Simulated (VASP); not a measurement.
Consider the following.

```
CELL_PARAMETERS angstrom
      2.83731     0.00000     0.00000
      0.00000     2.83731     0.00000
      0.00000     0.00000     2.83731
ATOMIC_POSITIONS crystal
  Ga 0.50000 0.50000 0.50000
  Co 0.00000 0.00000 0.00000
```

Calculation: PBEsol GGA, VASP's PBE PAW potentials (set 64) (plane waves; VASP). Numerical set-up: 480 eV cut-off, 16×16×16 Γ-centred mesh, first-order Methfessel-Paxton smearing of 0.10 eV, potentials Ga_d Co.

Each row applies one change to this cell, which was relaxed at other settings and keeps the small stress of the first row; at a fixed cut-off the stress holds a Pulay part, so it need not integrate to ΔE exactly. Stress is in GPa, positive when the cell is compressed.

```csv
change,ΔE (meV/atom),σxx,σyy,σzz,"largest shear component, with its sign (GPa)",largest force (eV/Å)
none,0.0,0.64,0.64,0.64,0.00,0.000
biaxial strain of +0.5 % in the xy plane,0.3,-1.46,-1.46,-1.08,0.00,0.000
biaxial strain of -0.5 % in the xy plane,1.3,2.84,2.84,2.54,0.00,0.000
biaxial strain of +1.0 % in the xy plane,2.1,-3.49,-3.49,-2.66,0.00,0.000
biaxial strain of -1.0 % in the xy plane,4.2,5.13,5.13,4.58,0.00,0.000
biaxial strain of +1.5 % in the xy plane,5.3,-5.43,-5.43,-4.11,0.00,0.000
biaxial strain of -1.5 % in the xy plane,8.7,7.55,7.55,6.75,0.00,0.000
biaxial strain of +2.0 % in the xy plane,9.9,-7.26,-7.26,-5.48,0.00,0.000
biaxial strain of -2.0 % in the xy plane,15.0,10.09,10.09,9.05,0.00,0.000
biaxial strain of +2.5 % in the xy plane,15.9,-9.00,-9.00,-6.75,0.00,0.000
biaxial strain of -2.5 % in the xy plane,23.0,12.76,12.76,11.49,0.00,0.000
biaxial strain of +3.0 % in the xy plane,23.0,-10.65,-10.65,-7.95,0.00,0.000
biaxial strain of -3.0 % in the xy plane,32.9,15.57,15.57,14.05,0.00,0.000
```

Failed runs are left out, and for metals the shear rows, which the mesh's noise covers.

The compound is CoGa in the CsCl type structure. The run is not spin-polarised, so no magnetic state was tried.
